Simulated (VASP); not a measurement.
OSZICAR of a VASP run on CdIn2O4 (space group Fd-3m):

### OSZICAR
```
       N       E                     dE             d eps       ncg     rms          rms(c)
DAV:   1     0.193048309781E+04    0.19305E+04   -0.63310E+04  1224   0.244E+03
DAV:   2     0.333319962642E+03   -0.15972E+04   -0.15282E+04  1224   0.705E+02
DAV:   3    -0.553360273691E+02   -0.38866E+03   -0.37537E+03  1292   0.292E+02
DAV:   4    -0.950704859512E+02   -0.39734E+02   -0.39205E+02  1600   0.992E+01
DAV:   5    -0.961328382806E+02   -0.10624E+01   -0.10568E+01  1520   0.175E+01    0.274E+01
DAV:   6    -0.828575809885E+02    0.13275E+02   -0.56901E+01  2120   0.641E+01    0.201E+01
DAV:   7    -0.829450439204E+02   -0.87463E-01   -0.65549E+00  1400   0.142E+01    0.777E+00
DAV:   8    -0.827504615700E+02    0.19458E+00   -0.85780E-01  1864   0.507E+00    0.438E+00
DAV:   9    -0.826875047992E+02    0.62957E-01   -0.20448E-01  1896   0.386E+00    0.714E-01
DAV:  10    -0.826796044526E+02    0.79003E-02   -0.56565E-02  1616   0.190E+00    0.336E-01
DAV:  11    -0.826799828579E+02   -0.37841E-03   -0.37260E-03  1376   0.380E-01    0.176E-01
DAV:  12    -0.826800435890E+02   -0.60731E-04   -0.47138E-04  2024   0.170E-01    0.391E-02
DAV:  13    -0.826800280063E+02    0.15583E-04   -0.86810E-05  1688   0.595E-02    0.126E-02
DAV:  14    -0.826800282673E+02   -0.26102E-06   -0.13175E-05  1416   0.165E-02    0.933E-03
DAV:  15    -0.826800280212E+02    0.24609E-06   -0.14918E-06   808   0.113E-02
   1 F= -.82680028E+02 E0= -.82680028E+02  d E =-.267818E-24
```

Q: Which electronic solver shows in the log?

A: It is blocked Davidson (ALGO = Normal, or the opening steps of other solvers). The INCAR had ALGO = Normal.

Q: Can the final energy be trusted as converged?

A: Self-consistency was reached. It stopped with EDIFF = 1E-6, NELM = 100 (LDA (Ceperley-Alder, Perdew-Zunger), plane waves, VASP's LDA PAW potentials (set 64)).

The structure comes from a computed database's CdIn2O4 entry; how it stands against other phases isn't given here. The cell was not relaxed at this level. The run is one of a series of settings (ENCUT = 600 against the base run), some of them coarse on purpose.
